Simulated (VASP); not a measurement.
# YbO in VASP: further runs

The runs below take YbO through single point, with PBE.

All numbers are computed with VASP 6.6.1; they aren't measurements. Logs are shortened: lines on timing, memory, paths and dates and some standing lists are left out, and cuts for length are marked.

## Step 1: The cell of the first run

It takes space group Imm2 (No. 44, orthorhombic). The conventional cell has a = 3.694 Å, b = 3.694 Å, c = 5.224 Å, α = 90.00°, β = 90.00°, γ = 90.00°. Within 2.9 Å of Yb (site symmetry mm2) lie 4 O at 2.19 to 2.33 Å. O (site symmetry mm2) has 4 Yb at 2.19 to 2.33 Å within 2.9 Å.

## Step 2: Single point, PBE (atom 1 (Yb) moved 0.12 Å along x)

File INCAR:

```
SYSTEM = YbO
PREC = Accurate ; ENCUT = 600
EDIFF = 1E-6 ; ISMEAR = 0
SIGMA = 0.05 ; LREAL = .FALSE.
LASPH = .TRUE. ; NELM = 200
ALGO = Normal ; ISIF = 2
LWAVE = .FALSE. ; LCHARG = .FALSE.
GGA = PE ; NBANDS = 22
GGA_COMPAT = .FALSE. ; LMAXMIX = 6
```

File KPOINTS:

```
regular mesh
0
G
  12 12 12
  0 0 0
```

File POSCAR:

```
YbO
1.0
    0.0000000000      2.6119025011      2.6119025011
    2.6119025011      0.0000000000      2.6119025011
    2.6119025011      2.6119025011      0.0000000000
Yb O
1 1
Direct
   -0.0229717610      0.0229717610      0.0229717610
    0.2500000000      0.2500000000      0.2500000000
```

Potentials or basis: VASP PAW PBE potentials, release 64 (Yb, O).

Started as:

```console
> cat potpaw_PBE.64/Yb/POTCAR potpaw_PBE.64/O/POTCAR > POTCAR
> mpirun -np 1 vasp_std > vasp.out
```

OUTCAR:

```text
SYSTEM = YbO
   PREC = Accurate
   ENCUT = 600
   EDIFF = 1E-6
   ISMEAR = 0
   LREAL = .FALSE.
   LASPH = .TRUE.
   NELM = 200
   ISIF = 2
   GGA = PE

 ion  position               nearest neighbor table
   1  0.977  0.023  0.023-   2 2.19   2 2.19   2 2.33   2 2.33
   2  0.250  0.250  0.250-   1 2.19   1 2.19   1 2.33   1 2.33

  LATTYP: Found a face centered cubic cell.
 ALAT       =     5.2238050022

  Lattice vectors:

 A1 = (   0.0000000000,   2.6119025011,   2.6119025011)
 A2 = (   2.6119025011,   0.0000000000,   2.6119025011)
 A3 = (   2.6119025011,   2.6119025011,   0.0000000000)

Analysis of symmetry for initial positions (statically):
=====================================================================
 Subroutine PRICEL returns:
 Original cell was already a primitive cell.

 Routine SETGRP: Setting up the symmetry group for a
 face centered cubic supercell.

 Subroutine GETGRP returns: Found  4 space group operations
 (whereof  4 operations were pure point group operations)
 out of a pool of 48 trial point group operations.

The static configuration has the point symmetry C_2v.

Analysis of symmetry for dynamics (positions and initial velocities):
=====================================================================
 Subroutine PRICEL returns:
 Original cell was already a primitive cell.

 Routine SETGRP: Setting up the symmetry group for a
 face centered cubic supercell.

 Subroutine GETGRP returns: Found  4 space group operations
 (whereof  4 operations were pure point group operations)
 out of a pool of 48 trial point group operations.

The dynamic configuration has the point symmetry C_2v.

 Subroutine INISYM returns: Found  4 space group operations
 (whereof  4 operations are pure point group operations),
 and found     1 'primitive' translations

----------------------------------------------------------------------------------------

                                     Primitive cell

  volume of cell :      35.6370

  direct lattice vectors                    reciprocal lattice vectors
     0.000000000  2.611902501  2.611902501    -0.191431342  0.191431342  0.191431342
     2.611902501  0.000000000  2.611902501     0.191431342 -0.191431342  0.191431342
     2.611902501  2.611902501  0.000000000     0.191431342  0.191431342 -0.191431342

  length of vectors
     3.693787941  3.693787941  3.693787941     0.331568810  0.331568810  0.331568810

  position of ions in fractional coordinates (direct lattice)
     0.977028239  0.022971761  0.022971761
     0.250000000  0.250000000  0.250000000

  ion indices of the primitive-cell ions
   primitive index   ion index
                 1           1
                 2           2

----------------------------------------------------------------------------------------

 KPOINTS: regular mesh

Automatic generation of k-mesh.
 Grid dimensions read from file:
 generate k-points for:   12   12   12

 Generating k-lattice:

  Cartesian coordinates                     Fractional coordinates (reciprocal lattice)
    -0.015952612  0.015952612  0.015952612     0.083333333  0.000000000  0.000000000
     0.015952612 -0.015952612  0.015952612     0.000000000  0.083333333  0.000000000
     0.015952612  0.015952612 -0.015952612     0.000000000  0.000000000  0.083333333

  Length of vectors
     0.027630734  0.027630734  0.027630734

  Shift w.r.t. Gamma in fractional coordinates (k-lattice)
     0.000000000  0.000000000  0.000000000

 Subroutine IBZKPT returns following result:
 ===========================================

 Found    280 irreducible k-points:

 Following reciprocal coordinates:
            Coordinates               Weight
  0.000000  0.000000  0.000000      1.000000
  0.083333  0.000000  0.000000      4.000000
  0.000000  0.083333  0.000000      4.000000
  0.166667  0.000000  0.000000      4.000000
  0.000000  0.166667  0.000000      4.000000
  0.250000  0.000000  0.000000      4.000000
[... 16 lines left out ...]
  0.166667 -0.083333 -0.083333      4.000000
  0.333333  0.083333  0.000000      8.000000
 [... further k-points ...]
   k-points           NKPTS =    280   k-points in BZ     NKDIM =    280   number of bands    NBANDS=     22
   number of dos      NEDOS =    301   number of ions     NIONS =      2
   total plane-waves  NPLWV =  27000
   dimension x,y,z NGX =    30 NGY =   30 NGZ =   30
   dimension x,y,z NGXF=    60 NGYF=   60 NGZF=   60
   ions per type =               1   1
   NGX,Y,Z   is equivalent  to a cutoff of  13.50, 13.50, 13.50 a.u.
   NGXF,Y,Z  is equivalent  to a cutoff of  27.00, 27.00, 27.00 a.u.
 SYSTEM =  YbO
   PREC   = accura    normal or accurate (medium, high low for compatibility)
   ISTART =      0    job   : 0-new  1-cont  2-samecut
   ICHARG =      2    charge: 1-file 2-atom 10-const
   ISPIN  =      1    spin polarized calculation?
   LNONCOLLINEAR =      F non collinear calculations
   LSORBIT =      F    spin-orbit coupling
   LASPH  =      T    aspherical Exc in radial PAW
   ENCUT  =  600.0 eV  44.10 Ry    6.64 a.u.   7.38  7.38  7.38*2*pi/ulx,y,z
   NELM   =    200;   NELMIN=  2; NELMDL= -5     # of ELM steps
   EDIFF  = 0.1E-05   stopping-criterion for ELM
   LREAL  =      F    real-space projection
   EDIFFG = 0.1E-04   stopping-criterion for IOM
   NSW    =      0    number of steps for IOM
   IBRION =     -1    ionic relax: 0-MD 1-quasi-New 2-CG
   NFREE  =      0    steps in history (QN), initial steepest desc. (CG)
   ISIF   =      2    stress and relaxation
   ISYM   =      2    0-nonsym 1-usesym 2-fastsym
   POTIM  = 0.5000    time-step for ionic-motion
   TEBEG  =    0.0;   TEEND  =   0.0 temperature during run
   PSTRESS=    0.0 pullay stress
   NELECT =      30.0000    total number of electrons
   NUPDOWN=      -1.0000    fix difference up-down
   EMIN   =  10.00;   EMAX   =-10.00  energy-range for DOS
   EFERMI =   0.00;   METHOD = LEGACY
   ISMEAR =     0;   SIGMA  =   0.05  broadening in eV -4-tet -1-fermi 0-gaus
   EFERMI_NEDOS =   21; number of points for ismear=-14 and -15
   IALGO  =     38    algorithm
   IMIX   =      4    mixing-type and parameters
     AMIX     =   0.40;   BMIX     =  1.00
     AMIX_MAG =   1.60;   BMIX_MAG =  1.00
  volume/ion in A,a.u.               =      17.82       120.25
  Fermi-wavevector in a.u.,A,eV,Ry     =   1.545782  2.921105 32.510338  2.389442
  Thomas-Fermi vector in A             =   2.651112
   LORBIT       =      0    0 simple, 1 ext, 2 COOP (PROOUT), +10 PAW based schemes
   GGA     = PE    functional components
   LHFCALC =     F    Hartree Fock is set to
   AEXX    =    0.0000 exact exchange contribution
   IVDW    =     0    specifies the selected vdW correction
   LEPSILON=     F    determine dielectric tensor
   LRPA    =     F    only Hartree local field effects (RPA)
 non-spin polarized calculation
 Gauss-broadening in eV      SIGMA  =   0.05
  energy-cutoff  :      600.00
  volume of cell :       35.64
 maximum number of plane-waves:      1243
 NGX is ok and might be reduce to    30
   NGX = 15   NGY = 15   NGZ = 15

 number of electron      30.0000007 magnetization

 Free energy of the ion-electron system (eV)
  ---------------------------------------------------
  ext. energy  EPLUGINS =         0.00000000
  ---------------------------------------------------
  free energy    TOTEN  =       -14.12480597 eV

  energy without entropy =      -14.12479931  energy(sigma->0) =      -14.12480264

 E-fermi :   3.1149     XC(G=0): -10.4174

 val. band max:        2.9927155937   @ k =   0.5000   0.2500  -0.2500
 cond. band min:       3.1849829771   @ k =   0.0000   0.0000   0.0000
 fundamental gap:      0.1922673834
 Fermi energy:         3.1149323867

 k-point     1 :       0.0000    0.0000    0.0000
  band No.  band energies     occupation
      1     -48.3135      2.00000
      2     -20.5482      2.00000
      3     -20.5478      2.00000
      4     -20.5379      2.00000
      5     -16.1087      2.00000
      6      -2.0623      2.00000
[... 14 lines left out ...]
     21      10.3308      0.00000
     22      15.8381      0.00000

 k-point     2 :       0.0833    0.0000    0.0000
  band No.  band energies     occupation
      1     -48.3120      2.00000
      2     -20.6117      2.00000
      3     -20.5523      2.00000
      4     -20.5473      2.00000
      5     -16.0327      2.00000
      6      -2.1498      2.00000
[... 14 lines left out ...]
     21      10.4089      0.00000
     22      14.8707      0.00000

 k-point     3 :       0.0000    0.0833    0.0000
  band No.  band energies     occupation
      1     -48.3120      2.00000
      2     -20.6047      2.00000
      3     -20.5505      2.00000
      4     -20.5426      2.00000
      5     -16.0536      2.00000
      6      -2.0702      2.00000
[... 14 lines left out ...]
     21      10.4770      0.00000
     22      15.2729      0.00000

 k-point     4 :       0.1667    0.0000    0.0000
  band No.  band energies     occupation
      1     -48.3078      2.00000
      2     -20.7850      2.00000
      3     -20.5645      2.00000
      4     -20.5618      2.00000
      5     -15.8388      2.00000
      6      -2.3178      2.00000
[... 14 lines left out ...]
     21      10.6699      0.00000
     22      13.5798      0.00000

 k-point     5 :       0.0000    0.1667    0.0000
  band No.  band energies     occupation
      1     -48.3081      2.00000
      2     -20.7475      2.00000
      3     -20.5622      2.00000
      4     -20.5556      2.00000
      5     -15.9129      2.00000
      6      -2.2326      2.00000
[... 417 lines left out ...]
 k-point    22 :       0.0833    0.0000    0.2500
  band No.  band energies     occupation
      1     -48.3035      2.00000
      2     -20.8818      2.00000
      3     -20.5913      2.00000
      4     -20.5811      2.00000
      5     -15.7539      2.00000
      6      -2.3880      2.00000
[... 14 lines left out ...]
     21      10.8756      0.00000
     22      13.1823      0.00000

 k-point    23 :       0.1667   -0.0833   -0.0833
  band No.  band energies     occupation
      1     -48.3031      2.00000
      2     -20.9290      2.00000
      3     -20.5923      2.00000
      4     -20.5846      2.00000
      5     -15.6695      2.00000
      6      -2.4467      2.00000
[... 14 lines left out ...]
     21      10.8682      0.00000
     22      12.9870      0.00000

 k-point    24 :       0.3333    0.0833    0.0000
  band No.  band energies     occupation
      1     -48.2973      2.00000
      2     -21.1489      2.00000
      3     -20.6114      2.00000
      4     -20.6019      2.00000
      5     -15.4172      2.00000
      6      -2.3948      2.00000
[... 14 lines left out ...]
     21      10.7633      0.00000
     22      12.4519      0.00000

 [... further k-points ...]
[... 5 lines left out ...]
  --------------------------------------------------------------------------------------
  -------------------------------------------------------------------------------------
  Total        0.0994656      0.2278242      0.2278242      0.0000000      0.7097480      0.0000000
  in kB        4.4718039     10.2425839     10.2425839      0.0000000     31.9090504      0.0000000
  external PRESSURE =       8.3189905 kB  Pullay stress =       0.0000000 kB

 VOLUME and BASIS-vectors are now :
 -----------------------------------------------------------------------------
  energy-cutoff  :      600.00
  volume of cell :       35.64
      direct lattice vectors                 reciprocal lattice vectors
     0.000000000  2.611902501  2.611902501    -0.191431342  0.191431342  0.191431342
     2.611902501  0.000000000  2.611902501     0.191431342 -0.191431342  0.191431342
     2.611902501  2.611902501  0.000000000     0.191431342  0.191431342 -0.191431342

 POSITION                                       TOTAL-FORCE (eV/Angst)
 -----------------------------------------------------------------------------------
      0.12000      2.61190      2.61190        -0.812623      0.000000      0.000000
      1.30595      1.30595      1.30595         0.812623      0.000000      0.000000
 -----------------------------------------------------------------------------------
    total drift:                                0.000256      0.000001      0.000001

  FREE ENERGIE OF THE ION-ELECTRON SYSTEM (eV)
  ---------------------------------------------------
  free  energy   TOTEN  =       -14.1248059658 eV

  energy  without entropy=      -14.1247993053  energy(sigma->0) =      -14.12480264
```

Wall time 3.7 min (1 thread of AMD EPYC 9R45 (Zen 5), shared host); peak memory 0.4 GiB.

What came out:

- Free energy: -14.1248 eV
- Pressure: 0.8 GPa
- Largest force: 0.813 eV/Å
- Band gap on the k mesh: 0.19 eV (least direct gap 0.28 eV)

Forces in eV/Å, atoms in the order of the input:
```
Yb  -0.813  0.000  0.000
O    0.813  0.000  0.000
```

Levels at points of the mesh, in eV from the valence-band top:
```
           k point  band 12  band 13  band 14  band 15  band 16  band 17  band 18  band 19
(0.00, 0.00, 0.00)    -0.11    -0.10    -0.10    -0.09     0.19     4.97     5.04     6.45
(0.50, 0.00, 0.00)    -0.17    -0.10    -0.06    -0.05     1.92     3.95     4.38     4.90
(0.00, 0.50, 0.00)    -0.18    -0.11    -0.05    -0.05     2.37     4.11     4.45     5.16
(0.50, 0.50, 0.00)    -0.13    -0.12    -0.04    -0.04     0.92     2.77     6.89     7.19
(0.00, 0.50, 0.50)    -0.14    -0.11    -0.04    -0.04     0.82     2.91     6.89     7.16
```

Caveat: the cell differs from its parent crystal (atom 1 (Yb) moved 0.12 Å along x); spin-orbit coupling is left out, which moves the levels of the heavy elements.

(Part 1 of 2 ends here.)
